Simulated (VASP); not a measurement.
# MnS with r2SCAN: from relaxation to properties, part 3 of 7

What structure does MnS take at this level, and what are its properties? The start is a computed cell from the Materials Project.

VASP 6.6.1, plane waves and PAW; the level of theory is named at each step.

So far, gap on the k-mesh (eV): step 3 (magnetic order: antiferromagnetic within the cell) 1.70; step 4 (magnetic order: antiferromagnetic, q = (0, 0, 1/2)) 0.809.

## (5) Magnetic order: antiferromagnetic, q = (1/2, 1/2, 1/2)

Level of this step: r2SCAN, spin-polarised from an antiferromagnetic start; plane waves and PAW (Mn_pv, S) (VASP).

Next, a pattern with opposite moments, which needs a doubled cell; q is given in the reciprocal vectors of the primitive cell.

The input, INCAR:

```
SYSTEM = MnS
PREC = Accurate
ENCUT = 400
EDIFF = 1E-06
NELM = 100
ISMEAR = 0
SIGMA = 0.05
LREAL = .FALSE.
ALGO = Normal
METAGGA = R2SCAN
LASPH = .TRUE.
NBANDS = 51
ISPIN = 2
MAGMOM = 4 -4 4 -4 0 0 0 0
LMAXMIX = 4
LORBIT = 11
LWAVE = .FALSE.
LCHARG = .FALSE.
KPAR = 8
ISIF = 2
```

The input, POSCAR:

```
MnS
1.0
   -7.3199840548      0.0000000000      0.0000000000
   -1.8299960137     -3.1696460735      0.0000000000
   -1.8299960137      1.0565486912      5.9418405555
Mn S
4 4
Direct
    0.0000000000      0.0000000000      0.0000000000
    0.5000000000      0.0000000000      0.0000000000
    0.5000000000      0.5000000000      0.5000000000
    0.0000000000      0.5000000000      0.5000000000
    0.7500004500      0.7499995500      0.2499986500
    0.2500004500      0.7499995500      0.2499986500
    0.7499995500      0.2500004500      0.7500013500
    0.2499995500      0.2500004500      0.7500013500
```

The input, KPOINTS:

```
Automatic mesh
0
Gamma
7 7 4
0 0 0
```

PAW data sets: Mn_pv and S (PBE family, release 64).

Run with:

```sh
> mpirun -np 8 vasp_std
```

The log of the run:

```text
[... set-up lines as in an earlier step ...]
 entering main loop
       N       E                     dE             d eps       ncg     rms          rms(c)
DAV:   1     0.761603977384E+03    0.76160E+03   -0.36473E+04 13872   0.140E+03
DAV:   2    -0.315995116168E+02   -0.79320E+03   -0.75576E+03 12578   0.435E+02
DAV:   3    -0.113044117706E+03   -0.81445E+02   -0.78521E+02 15480   0.139E+02
DAV:   4    -0.116836945709E+03   -0.37928E+01   -0.37563E+01 14830   0.275E+01
DAV:   5    -0.116922893324E+03   -0.85948E-01   -0.85802E-01 15220   0.486E+00    0.240E+01
DAV:   6    -0.990009389500E+02    0.17922E+02   -0.63739E+01 14776   0.576E+01    0.291E+01
DAV:   7    -0.996959278696E+02   -0.69499E+00   -0.53201E+00 13603   0.146E+01    0.172E+01
DAV:   8    -0.995961804832E+02    0.99747E-01   -0.76711E-01 15061   0.842E+00    0.968E+00
DAV:   9    -0.996036883841E+02   -0.75079E-02   -0.38507E-01 12994   0.422E+00    0.178E+00
DAV:  10    -0.996095240386E+02   -0.58357E-02   -0.89738E-02 13266   0.250E+00    0.491E-01
DAV:  11    -0.996130076273E+02   -0.34836E-02   -0.11979E-02 14854   0.515E-01    0.221E-01
DAV:  12    -0.996129803532E+02    0.27274E-04   -0.80374E-04 14502   0.182E-01    0.110E-01
DAV:  13    -0.996131259217E+02   -0.14557E-03   -0.24930E-04 14788   0.680E-02    0.844E-02
DAV:  14    -0.996132177743E+02   -0.91853E-04   -0.10926E-05 12267   0.170E-02    0.566E-02
DAV:  15    -0.996132796958E+02   -0.61922E-04   -0.15593E-05 13153   0.219E-02    0.161E-02
DAV:  16    -0.996133249954E+02   -0.45300E-04   -0.25393E-06 11289   0.102E-02    0.604E-03
DAV:  17    -0.996133203177E+02    0.46777E-05   -0.19077E-07  6944   0.254E-03    0.285E-03
DAV:  18    -0.996133152431E+02    0.50746E-05   -0.34000E-08  6831   0.115E-03    0.137E-03
DAV:  19    -0.996133128366E+02    0.24065E-05   -0.27058E-08  6813   0.115E-03    0.358E-04
DAV:  20    -0.996133131435E+02   -0.30691E-06   -0.11227E-08  6753   0.522E-04
   1 F= -.99613313E+02 E0= -.99613310E+02  d E =-.677020E-05  mag=     0.0000
```

Run time: 5.3 min. Hardware: 8 MPI ranks of AMD EPYC 7R43, shared host; peak memory 4 GiB; 42 min of CPU time.

From OUTCAR (step 5):

```text
   k-points           NKPTS =     60   k-points in BZ     NKDIM =     60   number of bands    NBANDS=     51

   ENCUT  =  400.0 eV  29.40 Ry    5.42 a.u.  11.94  5.97 10.28*2*pi/ulx,y,z

   NELECT =      76.0000    total number of electrons

 E-fermi :   7.1270

 spin component 1
 k-point     1 :       0.0000    0.0000    0.0000
  band No.  band energies     occupation
    ...
     34       4.9973      1.00000
     35       4.9991      1.00000
     36       5.0508      1.00000
     37       6.7531      1.00000
     38       7.0294      0.99711
     39       7.2363      0.00099
     40       8.1865      0.00000
     41       8.3047      0.00000
     42       8.6479      0.00000
     43       8.6558      0.00000
    ...

 k-point     2 :       0.1429    0.0000    0.0000
  band No.  band energies     occupation
    ...
     34       4.6710      1.00000
     35       5.0241      1.00000
     36       5.1118      1.00000
     37       6.6231      1.00000
     38       6.8395      1.00000
     39       7.3706      0.00000
     40       8.3042      0.00000
     41       8.5162      0.00000
     42       8.6796      0.00000
     43       8.6977      0.00000
    ...

  Total        0.9613660      0.9571732      1.4389963     -0.0036310      0.0237580     -0.0411446
  in kB       11.1726817     11.1239553     16.7235455     -0.0421983      0.2761082     -0.4781692
  external PRESSURE =      13.0067275 kB  Pullay stress =       0.0000000 kB

 POSITION                                       TOTAL-FORCE (eV/Angst)
 -----------------------------------------------------------------------------------
      0.00000      0.00000      0.00000         0.000000     -0.000000     -0.000000
     -3.65999      0.00000      0.00000         0.000000     -0.000000      0.000000
     -5.48999     -1.05655      2.97092         0.000000     -0.000000      0.000000
     -1.83000     -1.05655      2.97092         0.000000      0.000000     -0.000000
     -7.31998     -2.11310      1.48545         0.000000     -0.000000     -0.000000
     -3.65999     -2.11310      1.48545         0.000000     -0.000000     -0.000000
     -7.31998      0.00000      4.45639        -0.000000     -0.000000     -0.000000
     -3.65999      0.00000      4.45639         0.000000     -0.000000     -0.000000
 -----------------------------------------------------------------------------------
    total drift:                               -0.000000      0.000000      0.000000

  FREE ENERGIE OF THE ION-ELECTRON SYSTEM (eV)
  ---------------------------------------------------
  free  energy   TOTEN  =       -99.6133131435 eV

  energy  without entropy=      -99.6133063733  energy(sigma->0) =      -99.61330976

 magnetization (x)
# of ion       s       p       d       tot
------------------------------------------
    1        0.041   0.037   4.372   4.450
    2       -0.041  -0.037  -4.372  -4.450
    3        0.041   0.037   4.372   4.450
    4       -0.041  -0.037  -4.372  -4.450
    5        0.010   0.039   0.000   0.049
    6       -0.010  -0.039   0.000  -0.049
    7       -0.010  -0.039   0.000  -0.049
    8        0.010   0.039   0.000   0.049
--------------------------------------------------
tot          0.000   0.000   0.000   0.000

[... 15 further parts left out ...]
```

Numbers from this step:

```
SCF cycles                     : 20
irreducible k-points           : 60
symmetry operations            : 4
free energy (TOTEN)            : -99.6133 eV
Fermi energy                   : 7.127 eV
pressure                       : 1.301 GPa
conduction bottom at k         : 0, 0, 0
least direct gap at k          : 0, 0, 0
gap on the k-mesh              : 0.2069 eV
least direct gap on the k-mesh : 0.2069 eV
```

Spin moment in the PAW sphere by atom:

| atom | spin moment in the PAW sphere (μB) |
| --- | --- |
| Mn1 | 4.45 |
| Mn2 | -4.45 |
| Mn3 | 4.45 |
| Mn4 | -4.45 |
| S5 | 0.05 |
| S6 | -0.05 |
| S7 | -0.05 |
| S8 | 0.05 |

The energy lies -16.7 meV an atom from the first pattern. The run ends antiferromagnetic with a largest moment of 4.45 μB, and the mesh shows a gap of 0.21 eV.

## (6) Magnetic order: antiferromagnetic, q = (1/2, 1/2, 0)

Next, a pattern with opposite moments, which needs a doubled cell; q is given in the reciprocal vectors of the primitive cell.

INCAR is that of step 5.

The input, POSCAR:

```
MnS
1.0
   -7.3199840548      0.0000000000      0.0000000000
   -1.8299960137     -3.1696460735      0.0000000000
    1.8299960137      1.0565486912      5.9418405555
Mn S
4 4
Direct
    0.0000000000      0.0000000000      0.0000000000
    0.5000000000      0.0000000000      0.0000000000
    0.7500000000      0.5000000000      0.5000000000
    0.2500000000      0.5000000000      0.5000000000
    0.8749997750      0.7499995500      0.2499986500
    0.3749997750      0.7499995500      0.2499986500
    0.1250002250      0.2500004500      0.7500013500
    0.6250002250      0.2500004500      0.7500013500
```

The input, KPOINTS:

```
Automatic mesh
0
Gamma
7 7 7
0 0 0
```

Run with:

```sh
> mpirun -np 8 vasp_std
```

The log of the run:

```text
[... set-up lines as in an earlier step ...]
 entering main loop
       N       E                     dE             d eps       ncg     rms          rms(c)
DAV:   1     0.759511904929E+03    0.75951E+03   -0.36449E+04 23208   0.139E+03
DAV:   2    -0.321976742853E+02   -0.79171E+03   -0.75414E+03 20910   0.434E+02
DAV:   3    -0.113164146401E+03   -0.80966E+02   -0.78101E+02 25555   0.139E+02
DAV:   4    -0.116836481721E+03   -0.36723E+01   -0.36457E+01 24652   0.273E+01
DAV:   5    -0.116917970522E+03   -0.81489E-01   -0.81384E-01 25043   0.481E+00    0.238E+01
DAV:   6    -0.992719168553E+02    0.17646E+02   -0.59732E+01 25374   0.567E+01    0.276E+01
DAV:   7    -0.999015409794E+02   -0.62962E+00   -0.51877E+00 22445   0.146E+01    0.163E+01
DAV:   8    -0.998073833269E+02    0.94158E-01   -0.74392E-01 24799   0.840E+00    0.918E+00
DAV:   9    -0.998324043880E+02   -0.25021E-01   -0.27862E-01 22503   0.360E+00    0.149E+00
DAV:  10    -0.998317093209E+02    0.69507E-03   -0.61056E-02 23208   0.217E+00    0.554E-01
DAV:  11    -0.998339259665E+02   -0.22166E-02   -0.10530E-02 24806   0.488E-01    0.222E-01
DAV:  12    -0.998343842390E+02   -0.45827E-03   -0.95075E-04 22403   0.161E-01    0.110E-01
DAV:  13    -0.998348429103E+02   -0.45867E-03   -0.28956E-04 22849   0.744E-02    0.920E-02
DAV:  14    -0.998348443688E+02   -0.14584E-05   -0.83853E-06 22139   0.162E-02    0.606E-02
DAV:  15    -0.998348657222E+02   -0.21353E-04   -0.20982E-05 24162   0.294E-02    0.139E-02
DAV:  16    -0.998348953972E+02   -0.29675E-04   -0.35569E-06 19540   0.110E-02    0.373E-03
DAV:  17    -0.998348824682E+02    0.12929E-04   -0.15769E-07 11685   0.252E-03    0.144E-03
DAV:  18    -0.998348833894E+02   -0.92125E-06   -0.30468E-08 11514   0.904E-04
   1 F= -.99834883E+02 E0= -.99834883E+02  d E =-.548659E-15  mag=    -0.0000
```

Wall time 7.9 min (8 MPI ranks); peak memory 5.4 GiB.

Parts of OUTCAR (step 6):

```text
   k-points           NKPTS =    100   k-points in BZ     NKDIM =    100   number of bands    NBANDS=     51

   NELECT =      76.0000    total number of electrons

 E-fermi :   6.7140

 spin component 1
 k-point     1 :       0.0000    0.0000    0.0000
  band No.  band energies     occupation
    ...
     34       4.9709      1.00000
     35       4.9757      1.00000
     36       5.0242      1.00000
     37       5.9792      1.00000
     38       6.1694      1.00000
     39       7.9313      0.00000
     40       8.5383      0.00000
     41       8.5433      0.00000
     42       8.6079      0.00000
     43       8.7835      0.00000
    ...

 k-point     2 :       0.1429    0.0000   -0.0000
  band No.  band energies     occupation
    ...
     34       4.8056      1.00000
     35       5.0400      1.00000
     36       5.1575      1.00000
     37       5.9639      1.00000
     38       6.0141      1.00000
     39       7.9383      0.00000
     40       8.5340      0.00000
     41       8.5659      0.00000
     42       8.6837      0.00000
     43       8.8215      0.00000
    ...

  Total       -0.0198231     -0.0158250      0.4525536      0.0034625      0.0512286     -0.0887351
  in kB       -0.2303778     -0.1839125      5.2594298      0.0402401      0.5953620     -1.0312506
  external PRESSURE =       1.6150465 kB  Pullay stress =       0.0000000 kB

 POSITION                                       TOTAL-FORCE (eV/Angst)
 -----------------------------------------------------------------------------------
      0.00000      0.00000      0.00000        -0.065985      0.038097      0.020543
     -3.65999      0.00000      0.00000        -0.065985      0.038097      0.020543
     -5.48999     -1.05655      2.97092         0.065985     -0.038097     -0.020543
     -1.83000     -1.05655      2.97092         0.065985     -0.038097     -0.020543
     -7.31998     -2.11310      1.48545        -0.000000      0.000000      0.000000
     -3.65999     -2.11310      1.48545        -0.000000      0.000000      0.000000
     -0.00000      0.00000      4.45639        -0.000000      0.000000      0.000000
     -3.65999      0.00000      4.45639        -0.000000      0.000000      0.000000
 -----------------------------------------------------------------------------------
    total drift:                                0.000000     -0.000000      0.000004

  FREE ENERGIE OF THE ION-ELECTRON SYSTEM (eV)
  ---------------------------------------------------
  free  energy   TOTEN  =       -99.8348833894 eV

  energy  without entropy=      -99.8348833894  energy(sigma->0) =      -99.83488339

 magnetization (x)
# of ion       s       p       d       tot
------------------------------------------
    1        0.028   0.025   4.334   4.388
    2       -0.028  -0.025  -4.334  -4.388
    3        0.028   0.025   4.334   4.388
    4       -0.028  -0.025  -4.334  -4.388
    5        0.009   0.031   0.000   0.040
    6       -0.009  -0.031   0.000  -0.040
    7        0.000   0.000   0.000   0.000
    8        0.000   0.000   0.000   0.000
--------------------------------------------------
tot          0.000   0.000   0.000   0.000

[... 3 parts as in an earlier step ...]

[... 13 further parts left out ...]
```

Numbers from this step:

```yaml
scf_cycles: 18
irreducible_k_points: 100
free_energy_toten: -99.8349 eV
fermi_energy: 6.714 eV
pressure: 0.1615 GPa
valence_top_at_k: 0, 0, 0.4286
conduction_bottom_at_k: 0, 0, 0.4286
least_direct_gap_at_k: 0, 0, 0.4286
gap_on_the_k_mesh: 1.127 eV
least_direct_gap_on_the_k_mesh: 1.127 eV
```

Spin moment in the PAW sphere by atom:

```csv
atom,spin moment in the PAW sphere (μB)
Mn1,4.39
Mn2,-4.39
Mn3,4.39
Mn4,-4.39
S5,0.04
S6,-0.04
S7,0.00
S8,0.00
```

Force by atom:

```
atom  x (eV/Å)  y (eV/Å)  z (eV/Å)    size
 Mn1   -0.0660    0.0381    0.0205  0.0789
 Mn2   -0.0660    0.0381    0.0205  0.0789
 Mn3    0.0660   -0.0381   -0.0205  0.0789
 Mn4    0.0660   -0.0381   -0.0205  0.0789
  S5    0.0000    0.0000    0.0000  0.0000
  S6    0.0000    0.0000    0.0000  0.0000
  S7    0.0000    0.0000    0.0000  0.0000
  S8    0.0000    0.0000    0.0000  0.0000
```

The energy lies -44.4 meV an atom from the first pattern. The run ends antiferromagnetic with a largest moment of 4.39 μB, and the mesh shows a gap of 1.13 eV.

## (7) The orders side by side

This step: collinear orders at r2SCAN; plane waves and PAW (VASP 6.6.1).

This step runs nothing: it gathers the runs above.

Patterns, by row:

```
                                 start  atoms  energy less that of the first (meV/atom)  largest site moment (μB)          end state
                         ferromagnetic      4                                         0                      4.47      ferromagnetic
     antiferromagnetic within the cell      4                                     -63.1                      4.34  antiferromagnetic
    antiferromagnetic, q = (0, 0, 1/2)      8                                     -40.3                       4.4  antiferromagnetic
antiferromagnetic, q = (1/2, 1/2, 1/2)      8                                     -16.7                      4.45  antiferromagnetic
  antiferromagnetic, q = (1/2, 1/2, 0)      8                                     -44.4                      4.39  antiferromagnetic
```

The session goes on in the lowest magnetic state found: antiferromagnetic. The next one lies 18.7 meV an atom higher.

(Part 3 of 7 ends here.)

[Lines on the potential files, build, host, timing and source positions are cut from VASP's logs without a mark.]

[Logs are printed without paths, hosts, clocks, repeated set-up lines and the standing remarks that a program may print on its own settings, such as how far it seeks lower states.]

[Hosts, paths, dates, database ids (printed as entryN), source tags and the programs' standing remarks are cut or masked in the printed files.]

[A measured line is paired with the nearest computed mode of its activity, which favours agreement.]

[In band tables of VASP the shares of atoms and orbitals are scaled to a sum of 1 inside the atoms' spheres.]
